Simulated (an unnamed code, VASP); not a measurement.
# AsP: VASP beside the unnamed code, part 2 of 2

One calculation is typed for both programs; each brings its own data sets. How far apart do they land? The cell is taken from a series of runs on this material, whose earlier steps may have relaxed, scaled, displaced or heated it; both programs get it as it stands.

VASP 6.6.1 and the unnamed code.

So far: Starting point; VASP: single point, PBEsol; the unnamed code: single point, PBEsol; Comparison; VASP: single point, r2SCAN.

## (6) the unnamed code: single point, r2SCAN

Level of this step: the unnamed code beside VASP: Kohn-Sham DFT, plane waves, r2SCAN (unnamed code).

The same cell, functional and mesh now go to the unnamed code, which takes its cutoff from its data sets.

The cell is taken from a series of runs on this material, whose earlier steps may have relaxed, scaled, displaced or heated it; both programs get it as it stands.

The input, input.yaml:

```yaml
crystal:
  lattice:
    - [4.3684249849, 0.0, 0.0]
    - [0.0, 3.5070573248, 0.0]
    - [0.0, 0.0, 28.0]
  atoms:
    - { symbol: P, position: [0.0561186001, 0.0, 0.5382768935] }
    - { symbol: As, position: [0.4195760041, 0.5, 0.5427027093] }
    - { symbol: As, position: [0.5804239959, 0.5, 0.4572972907] }
    - { symbol: P, position: [0.9438813999, 0.0, 0.4617231065] }
  periodic: [true, true, false]
kpoints:
  mp_grid: { grid: [6, 8, 1] }
  band_path:
    path:
      - [0.0, 0.0, 0.0]
      - [0.5, 0.0, 0.0]
      - [0.5, 0.5, 0.0]
      - [0.0, 0.5, 0.0]
      - [0.35, 0.0, 0.0]
    npoints: 1
hamiltonian:
  xc: r2scan
  pseudopotentials: { kind: paw, paw: { folder: soft_1 } }
scf:
  occupations: { method: fixed }
  n_extra_bands: 5
output:
  eigenvalues: true
  write_density: true
  write_potential: true
  elf: true
  volumetric_format: npy
```

Started as:

```bash
dft run input.yaml --threads 4 --pin off --max-ram 17510MiB --backend cpu --events-out ev --progress --plain --runs-dir out
```

Numbers of over 12 decimals in the logs are rounded to 6 here.

Log:

```text
[...]
Crystal: 4 atoms, lattice volume = 428.969 Å³
Basis set: ecut = 500 eV, 10869 PW (Γ), exchange–correlation on 128×108×864 points (64 copies of the dense FFT grid, shifted against one another)
Bands: 25, of which v1, the nominal top of the filled ones, is band 20 counted from 1 (19 counted from 0)
Symmetry: 4 space group operations
[...]
k-points: 20 of 48
[...]
k-point 1: bands = [... 16 lower, -8.8447, -6.9249, -6.6342, -4.9994, -3.7948, -2.0656, -1.4537 (-1.4537°), -1.1210, ... 1 higher]
  k-point 2: bands = [... 16 lower, -8.7234, -7.2717, -6.4906, -5.4698, -3.2902, -3.2132, -1.6530, -0.9142, ... 1 higher]
  k-point 19: bands = [... 16 lower, -9.7136, -9.3030, -6.5543, -6.3625, -2.2199, -1.6962, 0.1662, 0.2209, ... 1 higher]
  ° read free of the cell's end (the report's vacuum.weakly_bound_levels)
[key lines of the parts left out:]
SCF converged after 8 iterations
Free energy (F): -11247.171161 eV
Fermi energy:    -4.615220 eV
```

The job ended after 13 s (4 threads of Arm Neoverse V1, shared host; peak memory 1.5 GiB).

## (7) Side by side

What differs besides the data sets and the points named for the pairs above, as far as they apply: VASP keeps PBE cores, the unnamed code makes them for the functional; fixed occupations in the unnamed code, narrow Gaussian smearing in VASP; the data sets hold 40 valence electrons in the unnamed code (on its PAW soft_1 files) and 20 in VASP; the cutoff is 500 eV in the unnamed code and 440 eV in VASP. Total energies have different zeros and are not compared.

Compared:

```
              quantity  unnamed  VASP  difference
gap on the k mesh (eV)   0.648  0.658      -0.010
```

A gap on the mesh is an upper bound, since the band edges may lie between its points. Where the cell holds vacuum, a pressure given here is an average over it and none of the material.

## (8) VASP: single point, PBEsol, spin-orbit coupling

With cell and atoms fixed, the geometry can't cause a difference; cores, projectors, grids and the points listed under the comparison can.

The input, INCAR:

```
SYSTEM = AsP
PREC = Accurate
ENCUT = 400
EDIFF = 1E-06
NELM = 200
ISMEAR = -1
SIGMA = 0.02
LREAL = .FALSE.
ALGO = Normal
GGA = PS
LNONCOLLINEAR = .TRUE.
MAGMOM = 0 0 0 0 0 0 0 0 0 0 0 0
NBANDS = 32
GGA_COMPAT = .FALSE.
LASPH = .TRUE.
LSORBIT = .TRUE.
LORBIT = 11
LWAVE = .FALSE.
LCHARG = .FALSE.
ISIF = 2
LDIPOL = .TRUE.
IDIPOL = 3
DIPOL = 0.5 0.5 0.5
LVHAR = .TRUE.
EFERMI = MIDGAP
NELMDL = -8
KPAR = 2
```

The input, POSCAR:

```
AsP
1.0
    4.3684249849      0.0000000000      0.0000000000
    0.0000000000      3.5070573248      0.0000000000
    0.0000000000      0.0000000000     28.0000000000
P As
2 2
Direct
    0.0561186001      0.0000000000      0.5382768935
    0.9438813999      0.0000000000      0.4617231065
    0.4195760041      0.5000000000      0.5427027093
    0.5804239959      0.5000000000      0.4572972907
```

The input, KPOINTS:

```
Automatic mesh
0
Gamma
6 8 1
0 0 0
```

The projector-augmented-wave data sets are P and As (PBE family, release 64).

Started as:

```bash
mpirun -np 2 vasp_ncl
```

Log:

```text
[banner, memory and clock lines left out]
running    2 mpi-ranks, on    1 nodes
[...]
[... a notice as in an earlier step ...]

 LDA part: xc-table for (Slater+PW92), standard interpolation
 POSCAR, INCAR and KPOINTS ok, starting setup
[...]
entering main loop
       N       E                     dE             d eps       ncg     rms          rms(c)
DAV:   1     0.131205317661E+03    0.13121E+03   -0.50309E+03  1320   0.685E+02
DAV:   2    -0.136263602399E+01   -0.13257E+03   -0.12577E+03  1976   0.149E+02
DAV:   3    -0.208720025519E+02   -0.19509E+02   -0.19363E+02  1600   0.626E+01
DAV:   4    -0.215278295803E+02   -0.65583E+00   -0.65310E+00  1760   0.145E+01
[...]
DAV:  25    -0.213060106054E+02   -0.45817E-05   -0.74691E-08  1240   0.898E-04    0.488E-04
DAV:  26    -0.213060173290E+02   -0.67237E-05   -0.23011E-07  1192   0.138E-03    0.134E-04
DAV:  27    -0.213060180342E+02   -0.70517E-06   -0.15885E-08  1088   0.467E-04
   1 F= -.21306018E+02 E0= -.21306018E+02  d E =-.430660E-06  mag=     0.0000    -0.0000    -0.0000
```

OUTCAR, selected parts (step 8):

```text
  Total        0.2527881      0.0552311      0.0709829      0.0000000      0.0000000     -0.0003225
  in kB        0.9441508      0.2062855      0.2651175      0.0000000      0.0000000     -0.0012045
  external PRESSURE =       0.4718513 kB  Pullay stress =       0.0000000 kB

 POSITION                                       TOTAL-FORCE (eV/Angst)
 -----------------------------------------------------------------------------------
      0.24515      0.00000     15.07175        -0.037415     -0.000000     -0.017343
      4.12328      0.00000     12.92825         0.037415     -0.000000      0.017343
      1.83289      1.75353     15.19568         0.033771     -0.000000      0.050121
      2.53554      1.75353     12.80432        -0.033771      0.000000     -0.050121
 -----------------------------------------------------------------------------------
    total drift:                                0.000000      0.000000     -0.000000

  FREE ENERGIE OF THE ION-ELECTRON SYSTEM (eV)
  ---------------------------------------------------
  free  energy   TOTEN  =       -21.3060180342 eV

  energy  without entropy=      -21.3060176035  energy(sigma->0) =      -21.30601782

 magnetization (x)
# of ion       s       p       d       tot
------------------------------------------
    1        0.000   0.000   0.000   0.000
    2        0.000   0.000   0.000   0.000
    3        0.000   0.000   0.000   0.000
    4        0.000   0.000   0.000   0.000
--------------------------------------------------
tot          0.000   0.000   0.000   0.000

 magnetization (y)
# of ion       s       p       d       tot
------------------------------------------
    1        0.000  -0.000   0.000  -0.000
    2        0.000  -0.000   0.000  -0.000
    3       -0.000  -0.000   0.000  -0.000
    4       -0.000  -0.000   0.000  -0.000
--------------------------------------------------
tot         -0.000  -0.000   0.000  -0.000

 magnetization (z)
# of ion       s       p       d       tot
------------------------------------------
    1        0.000   0.000   0.000   0.000
    2        0.000   0.000   0.000   0.000
    3        0.000   0.000   0.000   0.000
    4        0.000   0.000   0.000   0.000
--------------------------------------------------
tot          0.000   0.000   0.000   0.000

[... 1 part as in an earlier step ...]

[... 2 further parts left out ...]
[key lines of the parts left out:]
E-fermi :  -2.3325
```

## (9) the unnamed code: single point, PBEsol, spin-orbit coupling

The same cell, functional, mesh and smearing now go to the unnamed code, which takes its cutoff from its data sets.

The cell is taken from a series of runs on this material, whose earlier steps may have relaxed, scaled, displaced or heated it; both programs get it as it stands.

The input, input.yaml:

```yaml
crystal:
  lattice:
    - [4.3684249849, 0.0, 0.0]
    - [0.0, 3.5070573248, 0.0]
    - [0.0, 0.0, 28.0]
  atoms:
    - { symbol: P, position: [0.0561186001, 0.0, 0.5382768935] }
    - { symbol: As, position: [0.4195760041, 0.5, 0.5427027093] }
    - { symbol: As, position: [0.5804239959, 0.5, 0.4572972907] }
    - { symbol: P, position: [0.9438813999, 0.0, 0.4617231065] }
  periodic: [true, true, false]
kpoints:
  mp_grid: { grid: [6, 8, 1] }
  band_path:
    path: [[0, 0, 0], [0.5, 0, 0], [0.5, 0.5, 0], [0, 0.5, 0], [0, 0, 0]]
    npoints: 10
hamiltonian:
  xc: pbesol
  pseudopotentials: { kind: paw_fr, paw: { folder: soft_1 }, xc_functional: pbe }
scf:
  occupations: { method: fermi_dirac, width: 0.02 }
  n_extra_bands: 10
magnetization:
  noncollinear: true
  spin_orbit: true
output:
  eigenvalues: true
```

Started as:

```bash
dft run input.yaml --threads 4 --pin off --max-ram 17510MiB --backend cpu --events-out ev --progress --plain --runs-dir out
```

Log:

```text
[...]
non-collinear run that drives no moment, with spin-orbit: no starting moment large enough to seed its density (crystal.atoms[].spin), no starting occupations that ask for one, no magnetisation constraint and no magnetic field, so the semilocal B_xc is pinned to zero
Crystal: 4 atoms, lattice volume = 428.969 Å³
Basis set: ecut = 420 eV, 8397 PW (Γ)
[...]
k-point 1: bands = [... 36 lower, -6.4394, -6.4394, -4.8388, -4.8388, -3.8609, -3.8609, -2.2023, -2.2023, ... 6 higher]
  k-point 2: bands = [... 36 lower, -6.2784, -6.2784, -5.3065, -5.3065, -3.4115, -3.4115, -3.3245, -3.3245, ... 6 higher]
  k-point 19: bands = [... 36 lower, -6.3480, -6.3480, -6.1210, -6.1210, -2.3501, -2.3501, -1.9013, -1.9013, ... 6 higher]
  ° read free of the cell's end (the report's vacuum.weakly_bound_levels)
[key lines of the parts left out:]
SCF converged after 8 iterations
Magnetization: |M| = 0.0000 μB,  M = (+0.0000, +0.0000, +0.0000) μB
Free energy (F): -11105.930699 eV
Fermi energy:    -4.239239 eV
```

Elapsed: 69 s, on 4 threads of Arm Neoverse V1, shared host; peak memory 1.7 GiB.

## (10) Differences

What differs besides the data sets and the points named for the pairs above, as far as they apply: spin-orbit coupling enters by fully relativistic files in the unnamed code and inside the spheres in VASP; the data sets hold 40 valence electrons in the unnamed code (on its PAW fully relativistic soft_1 files) and 20 in VASP. Total energies have different zeros and are not compared.

Compared:

```
              quantity  unnamed  VASP  difference
gap on the k mesh (eV)   0.441  0.444      -0.003
```

A gap on the mesh is an upper bound, since the band edges may lie between its points. Where the cell holds vacuum, a pressure given here is an average over it and none of the material.

## (11) What came out

| Item | Value |
| --- | --- |
| difference in gap on the k mesh (single point, PBEsol) | 0.0013 eV |
| difference in gap on the k mesh (single point, r2SCAN) | -0.0099 eV |
| difference in gap on the k mesh (single point, PBEsol, spin-orbit coupling) | -0.0029 eV |

**Reading.** The difference in gap on the k mesh is -0.0099 eV (single point, r2SCAN), within the 0.08 eV picked in this series as the mark of a large difference. The data sets hold unlike numbers of valence electrons (40 in the unnamed code and 20 in VASP), so part of the differences may come from the potentials. Such differences can come from data sets, numerical settings and the points named under the comparisons, not from the functional's error against experiment.

[Lines on the potential files, build, host, timing and source positions are cut from VASP's logs without a mark.]

[Logs are printed without paths, hosts, clocks, repeated set-up lines and the standing remarks that a program may print on its own settings, such as how far it seeks lower states.]

[Hosts, paths, dates, database ids (printed as entryN), source tags and the programs' standing remarks are cut or masked in the printed files.]

[VASP runs that did not converge can be left out without a line of their own.]
